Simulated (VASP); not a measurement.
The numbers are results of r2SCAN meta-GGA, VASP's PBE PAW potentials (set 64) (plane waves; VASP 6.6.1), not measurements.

The input files of a VASP run:

**POSCAR**
```
WO3
1
    3.8077272368     0.0000000000    -0.0000000000
    0.0000000000     3.8077272368    -0.0000000000
    0.0000000000     0.0000000000     3.8077272368
W O
1 3
Direct
  0.0000000000   0.0000000000   0.0000000000
  0.0000000000   0.0000000000   0.5000000000
  0.5000000000   0.0000000000   0.0000000000
  0.0000000000   0.5000000000   0.0000000000
```

### INCAR
```
# general
SYSTEM   =  WO3
PREC     =  Accurate
ENCUT    =  520   # plane-wave cut-off (eV)
LREAL    =  .False.   # projection in real space or not
LASPH    =  .True.

# electronic loop
EDIFF    =  1E-7   # SCF stop (eV)
NELM     =  100
ALGO     =  Normal   # blocked Davidson
LMAXMIX  =  6
LMIXTAU  =  .True.

# smearing
ISMEAR   =  -5   # tetrahedra, Bloechl

# functional
METAGGA  =  R2SCAN

# ions
ISIF     =  2   # forces and stress, cell fixed

# output
LWAVE    =  .False.
LCHARG   =  .False.
LORBIT   =  11   # lm-projected
NEDOS    =  601
```

KPOINTS_OPT:
```
k-points along high-symmetry lines
10
Line-mode
Reciprocal
  0.000000   0.000000   0.000000 ! GAMMA
  0.000000   0.500000   0.000000 ! X

  0.000000   0.500000   0.000000 ! X
  0.500000   0.500000   0.000000 ! M

  0.500000   0.500000   0.000000 ! M
  0.000000   0.000000   0.000000 ! GAMMA

  0.000000   0.000000   0.000000 ! GAMMA
  0.500000   0.500000   0.500000 ! R

  0.500000   0.500000   0.500000 ! R
  0.000000   0.500000   0.000000 ! X

  0.500000   0.500000   0.500000 ! R
  0.500000   0.500000   0.000000 ! M
```

File KPOINTS:
```
Automatic
0
G
7 7 7
0 0 0
```

POTCAR, in this order: W_sv O (PBE.64 set). Program: vasp_std.

Output of the run:

**OSZICAR**
```
       N       E                     dE             d eps       ncg     rms          rms(c)
DAV:   1     0.254718619868E+03    0.25472E+03   -0.17769E+04   800   0.168E+03
DAV:   2    -0.785108886629E+02   -0.33323E+03   -0.31915E+03  1016   0.456E+02
DAV:   3    -0.975459572002E+02   -0.19035E+02   -0.18883E+02   960   0.111E+02
DAV:   4    -0.978034380432E+02   -0.25748E+00   -0.25737E+00   864   0.142E+01
DAV:   5    -0.978073165648E+02   -0.38785E-02   -0.38780E-02   924   0.181E+00    0.523E+01
DAV:   6    -0.796063239667E+02    0.18201E+02   -0.29675E+01   944   0.566E+01    0.116E+01
DAV:   7    -0.778608296226E+02    0.17455E+01   -0.17080E+00   888   0.108E+01    0.687E+00
DAV:   8    -0.812492682507E+02   -0.33884E+01   -0.88071E-01   864   0.901E+00    0.180E+00
DAV:   9    -0.781348161699E+02    0.31145E+01   -0.53331E-01   880   0.659E+00    0.536E-01
DAV:  10    -0.781659518525E+02   -0.31136E-01   -0.51469E-02   868   0.210E+00    0.464E-01
DAV:  11    -0.781268235689E+02    0.39128E-01   -0.11152E-02   856   0.106E+00    0.358E-01
DAV:  12    -0.782529845934E+02   -0.12616E+00   -0.55212E-02   840   0.234E+00    0.583E-02
DAV:  13    -0.782529866732E+02   -0.20799E-05   -0.98209E-04   948   0.274E-01    0.574E-02
DAV:  14    -0.782530165347E+02   -0.29861E-04   -0.14769E-04   844   0.139E-01    0.632E-02
DAV:  15    -0.782531467386E+02   -0.13020E-03   -0.71815E-04   816   0.292E-01    0.636E-02
DAV:  16    -0.782536250007E+02   -0.47826E-03   -0.31118E-04   824   0.201E-01    0.390E-02
DAV:  17    -0.782536958397E+02   -0.70839E-04   -0.30722E-05   844   0.539E-02    0.197E-02
DAV:  18    -0.782537156950E+02   -0.19855E-04   -0.22424E-05   900   0.442E-02    0.373E-03
DAV:  19    -0.782537045646E+02    0.11130E-04   -0.82684E-06   828   0.335E-02    0.222E-03
DAV:  20    -0.782537178858E+02   -0.13321E-04   -0.92987E-06   836   0.320E-02    0.225E-03
DAV:  21    -0.782537186420E+02   -0.75621E-06   -0.90103E-07   872   0.985E-03    0.163E-03
DAV:  22    -0.782537189629E+02   -0.32085E-06   -0.32085E-07   708   0.555E-03    0.465E-04
DAV:  23    -0.782537189009E+02    0.62013E-07   -0.11515E-08   472   0.145E-03
   1 F= -.78253719E+02 E0= -.78253719E+02  d E =0.000000E+00
       N       E                     dE             ncg
       N       E                     dE             ncg
       N       E                     dE             ncg
```

File OUTCAR:
```
------------------------ aborting loop because EDIFF is reached ----------------------------------------
  FORCE on cell =-STRESS in cart. coord.  units (eV):
  Direction    XX          YY          ZZ          XY          YZ          ZX
  --------------------------------------------------------------------------------------
  Total        0.0033558      0.0033558      0.0033558     -0.0000000     -0.0000000     -0.0000000
  in kB        0.0973875      0.0973875      0.0973875     -0.0000000     -0.0000000     -0.0000000
  external PRESSURE =       0.0973875 kB  Pullay stress =       0.0000000 kB
  volume of cell :       55.21
      direct lattice vectors                 reciprocal lattice vectors
     3.807727237  0.000000000  0.000000000     0.262623853  0.000000000  0.000000000
     0.000000000  3.807727237  0.000000000     0.000000000  0.262623853  0.000000000
     0.000000000  0.000000000  3.807727237     0.000000000  0.000000000  0.262623853
 POSITION                                       TOTAL-FORCE (eV/Angst)
 -----------------------------------------------------------------------------------
      0.00000      0.00000      0.00000         0.000000      0.000000      0.000000
      0.00000      0.00000      1.90386         0.000000      0.000000      0.000000
      1.90386      0.00000      0.00000         0.000000      0.000000      0.000000
      0.00000      1.90386      0.00000         0.000000      0.000000      0.000000
 -----------------------------------------------------------------------------------
    total drift:                               -0.000000      0.000000     -0.000000
  FREE ENERGIE OF THE ION-ELECTRON SYSTEM (eV)
  ---------------------------------------------------
  free  energy   TOTEN  =       -78.2537189009 eV

  energy  without entropy=      -78.2537189009  energy(sigma->0) =      -78.25371890

 total charge

# of ion       s       p       d       tot
------------------------------------------
    1        2.380   6.568   2.876  11.823
    2        1.577   3.539   0.000   5.116
    3        1.577   3.539   0.000   5.116
    4        1.577   3.539   0.000   5.116
--------------------------------------------------
tot          7.110  17.186   2.876  27.172
```
(Selected blocks of OUTCAR.)

OUTCAR:
```
 val. band max:        1.1635859029   @ k =   0.4286   0.4286   0.4286

 cond. band min:       2.1461900818   @ k =   0.0000   0.0000   0.0000


 Fermi energy:         1.2569871146

 k-point     1 :       0.0000    0.0000    0.0000
  band No.  band energies     occupation
      1     -75.6954      2.00000
      2     -39.1389      2.00000
      3     -39.1389      2.00000
      4     -39.1389      2.00000
      5     -18.2463      2.00000
      6     -17.5147      2.00000
      7     -17.5147      2.00000
      8      -2.0017      2.00000
      9      -2.0017      2.00000
     10      -2.0017      2.00000
     11       0.0032      2.00000
     12       0.0032      2.00000
     13       0.0032      2.00000
     14       0.1116      2.00000
     15       0.1116      2.00000
     16       0.1116      2.00000
     17       2.1462      0.00000
     18       2.1462      0.00000
     19       2.1462      0.00000
     20       6.9659      0.00000

 k-point     2 :       0.1429    0.0000    0.0000
  band No.  band energies     occupation
      1     -75.6952      2.00000
      2     -39.1551      2.00000
      3     -39.1382      2.00000
      4     -39.1382      2.00000
      5     -18.1547      2.00000
      6     -17.5104      2.00000
      7     -17.3591      2.00000
      8      -2.7112      2.00000
      9      -2.0244      2.00000
     10      -2.0244      2.00000
     11      -0.5720      2.00000
     12      -0.5720      2.00000
     13      -0.4614      2.00000
     14      -0.0541      2.00000
     15       0.0789      2.00000
     16       0.0789      2.00000
     17       2.1564      0.00000
     18       3.0310      0.00000
     19       3.0310      0.00000
     20       6.9682      0.00000

 k-point     3 :       0.2857    0.0000    0.0000
  band No.  band energies     occupation
      1     -75.6949      2.00000
      2     -39.1914      2.00000
      3     -39.1367      2.00000
      4     -39.1367      2.00000
      5     -18.0341      2.00000
...
```

Unless said otherwise, spin-orbit coupling is left out, though it shifts the bands of the heavy elements here.

The structure comes from a computed database's WO3 entry (Pm-3m); how it stands against other phases isn't given here. It was relaxed first.
